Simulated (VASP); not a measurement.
Data:

```xyz
5
Lattice="5.8912 0.0000 0.0000 0.0000 5.8912 0.0000 0.0000 0.0000 5.8912" Properties=species:S:1:pos:R:3 pbc="T T T"
Cs     0.0000     0.0000     0.0000
Pb     2.9456     2.9456     2.9456
Br     2.9456     0.0000     2.9456
Br     0.0000     2.9456     2.9456
Br     2.9456     2.9456     0.0000
```

The numbers are results of r2SCAN+rVV10, VASP's PBE PAW potentials (set 64) (plane waves; VASP), not measurements. Run with 520 eV cut-off, 4×4×4 Γ-centred mesh, tetrahedra with Blöchl corrections, potentials Cs_sv Pb_d Br. This mesh is coarse for a density of states: band positions and widths are meaningful, but the heights and fine structure of the peaks are rough.

Unless said otherwise, spin-orbit coupling is left out, though it shifts the bands of the heavy elements here.

Question: Tabulate the total density of states (states/eV per cell) against energy (eV; zero at the valence-band maximum or, without a gap, the Fermi level).

Answer: 
(E (eV), DOS (states/eV)): (-9.90, 0.00); (-9.69, 0.00); (-9.47, 0.00); (-9.36, 0.00); (-9.15, 0.00); (-8.93, 0.22); (-8.71, 1.26); (-8.61, 2.73); (-8.39, 3.34); (-8.17, 2.54); (-7.96, 1.73); (-7.74, 0.93); (-7.63, 0.60); (-7.42, 0.21); (-7.20, 0.05); (-6.99, 0.00); (-6.77, 0.00); (-6.66, 0.00); (-6.45, 0.00); (-6.23, 0.00); (-6.01, 0.00); (-5.91, 0.00); (-5.69, 0.00); (-5.47, 0.00); (-5.26, 0.00); (-5.04, 0.00); (-4.93, 0.00); (-4.72, 0.00); (-4.50, 0.00); (-4.28, 3.76); (-4.07, 3.05); (-3.96, 2.95); (-3.74, 2.77); (-3.53, 3.79); (-3.31, 5.15); (-3.20, 5.51); (-2.99, 4.76); (-2.77, 4.03); (-2.56, 11.0); (-2.34, 10.8); (-2.23, 15.9); (-2.02, 13.8); (-1.80, 2.92); (-1.58, 1.66); (-1.37, 1.74); (-1.26, 1.42); (-1.04, 1.07); (-0.83, 0.67); (-0.61, 0.25); (-0.50, 0.16); (-0.29, 0.05); (-0.07, 0.00); (0.14, 0.00); (0.36, 0.00); (0.47, 0.00); (0.68, 0.00); (0.90, 0.00); (1.12, 0.00); (1.33, 0.00); (1.44, 0.00); (1.66, 0.00); (1.87, 0.00); (2.09, 0.20); (2.20, 0.51); (2.41, 1.18); (2.63, 1.47); (2.85, 1.51); (3.06, 1.55); (3.17, 1.54); (3.39, 1.54); (3.60, 1.60); (3.82, 2.29); (4.03, 3.43); (4.14, 3.80); (4.36, 3.16); (4.57, 2.91); (4.79, 2.16); (4.90, 1.85); (5.11, 4.29); (5.33, 5.51)
Within 2 eV below the valence-band maximum the largest weight inside VASP's projection spheres is Br p.

The compound is CsPbBr3 in the cubic perovskite structure, the ideal cubic form; the compound distorts at low or room temperature. It was relaxed first.
